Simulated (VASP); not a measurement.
Calculation: PBEsol GGA, VASP's PBE PAW potentials (set 64) (plane waves; VASP).

A VASP calculation is set up with these files.

**KPOINTS**
```
Automatic mesh
0
Gamma
10 10 10
0 0 0
```

### POSCAR
```
HgSe
1.0
  0.0000000000   3.0716953941   3.1638462559
  3.0716953941   0.0000000000   3.1638462559
  3.0716953941   3.0716953941   0.0000000000
Hg Se
1 1
Cartesian
  0.0000000000   0.0000000000   0.0000000000
  1.5358476970   1.5358476970   1.5819231279
```

**INCAR**
```
ALGO = Normal
EDIFF = 1E-7
EDIFFG = -0.01
ENCUT = 480
GGA = PS
IBRION = 2
ISIF = 2
ISMEAR = 1
LASPH = .TRUE.
LCHARG = .FALSE.
LMAXMIX = 6
LREAL = .FALSE.
LWAVE = .FALSE.
NELM = 100
NSW = 30
PREC = Accurate
SIGMA = 0.1
SYSTEM = HgSe
```

POTCAR, in this order: Hg Se (PBE.64 set). Program: vasp_std.

The resulting files:

### OSZICAR
```
       N       E                     dE             d eps       ncg     rms          rms(c)
DAV:   1     0.105705663311E+03    0.10571E+03   -0.82546E+03  2692   0.115E+03
DAV:   2    -0.514613599959E+00   -0.10622E+03   -0.10052E+03  2967   0.268E+02
DAV:   3    -0.508548681347E+01   -0.45709E+01   -0.45503E+01  3237   0.570E+01
DAV:   4    -0.511056949881E+01   -0.25083E-01   -0.25061E-01  2807   0.431E+00
DAV:   5    -0.511071141666E+01   -0.14192E-03   -0.14191E-03  3257   0.309E-01    0.715E+00
DAV:   6    -0.481514979297E+01    0.29556E+00   -0.63775E-01  3591   0.124E+01    0.565E+00
DAV:   7    -0.480407937584E+01    0.11070E-01   -0.12244E-01  2852   0.290E+00    0.263E+00
DAV:   8    -0.480173781303E+01    0.23416E-02   -0.15325E-02  2847   0.178E+00    0.200E-01
DAV:   9    -0.480144437680E+01    0.29344E-03   -0.21628E-03  3132   0.734E-01    0.636E-02
DAV:  10    -0.480143289900E+01    0.11478E-04   -0.16816E-04  2797   0.174E-01    0.302E-02
DAV:  11    -0.480143938382E+01   -0.64848E-05   -0.37344E-05  2802   0.741E-02    0.157E-02
DAV:  12    -0.480143877929E+01    0.60453E-06   -0.50444E-06  2865   0.293E-02    0.597E-03
DAV:  13    -0.480143887579E+01   -0.96498E-07   -0.70905E-07  2797   0.619E-03
   1 F= -.48014389E+01 E0= -.48014973E+01  d E =-.480144E+01
```

OUTCAR:
```
------------------------ aborting loop because EDIFF is reached ----------------------------------------
  FORCE on cell =-STRESS in cart. coord.  units (eV):
  Direction    XX          YY          ZZ          XY          YZ          ZX
  --------------------------------------------------------------------------------------
  Total       -0.4591892     -0.4591892     -0.6450271      0.0000000     -0.0000000      0.0000000
  in kB      -12.3225506    -12.3225506    -17.3095951      0.0000000     -0.0000000      0.0000000
  external PRESSURE =     -13.9848988 kB  Pullay stress =       0.0000000 kB
  volume of cell :       59.70
      direct lattice vectors                 reciprocal lattice vectors
     0.000000000  3.071695394  3.163846256    -0.162776557  0.162776557  0.158035492
     3.071695394  0.000000000  3.163846256     0.162776557 -0.162776557  0.158035492
     3.071695394  3.071695394  0.000000000     0.162776557  0.162776557 -0.158035492
  FREE ENERGIE OF THE ION-ELECTRON SYSTEM (eV)
  ---------------------------------------------------
  free  energy   TOTEN  =        -4.8014388758 eV

  energy  without entropy=       -4.8016141035  energy(sigma->0) =       -4.80149729

 reached required accuracy - stopping structural energy minimisation
```
(Selected blocks of OUTCAR.)

OUTCAR:
```
 val. band max:        0.9930816430   @ k =   0.1000  -0.0000   0.0000

 cond. band min:       1.0841835349   @ k =   0.0000   0.0000   0.0000


 Fermi energy:         1.0660328772

 k-point     1 :       0.0000    0.0000    0.0000
  band No.  band energies     occupation
      1     -12.0283      2.00000
      2      -5.7815      2.00000
      3      -5.7671      2.00000
      4      -5.7671      2.00000
      5      -5.1323      2.00000
      6      -5.1080      2.00000
      7      -0.0517      2.00000
      8       0.9881      1.96899
      9       1.0842      0.69833
     10       1.0842      0.69833
     11       6.5476      0.00000
     12       6.5476      0.00000
     13       6.5518      0.00000

 k-point     2 :       0.1000   -0.0000    0.0000
  band No.  band energies     occupation
      1     -11.9901      2.00000
      2      -5.7649      2.00000
      3      -5.7491      2.00000
      4      -5.7490      2.00000
      5      -5.1327      2.00000
      6      -5.1104      2.00000
      7      -0.6135      2.00000
      8       0.9226      2.06088
      9       0.9931      1.93951
     10       1.4568     -0.00000
     11       6.2511      0.00000
     12       6.6831      0.00000
     13       6.6875      0.00000

 k-point     3 :       0.2000   -0.0000    0.0000
  band No.  band energies     occupation
      1     -11.8883      2.00000
      2      -5.7191      2.00000
      3      -5.7038      2.00000
      4      -5.6785      2.00000
      5      -5.1292      2.00000
      6      -5.1130      2.00000
      7      -1.5920      2.00000
      8       0.6875      2.00000
      9       0.7678      2.00021
     10       1.9088     -0.00000
     11       6.1203      0.00000
     12       6.9617      0.00000
     13       7.0021      0.00000

 k-point     4 :       0.3000   -0.0000    0.0000
  band No.  band energies     occupation
      1     -11.7584      2.00000
      2      -5.6715      2.00000
      3      -5.6536      2.00000
...
```

Unless said otherwise, spin-orbit coupling is left out, though it shifts the bands of the heavy elements here.

The compound is HgSe in the zinc blende structure. This cell was strained or had an atom moved on purpose.
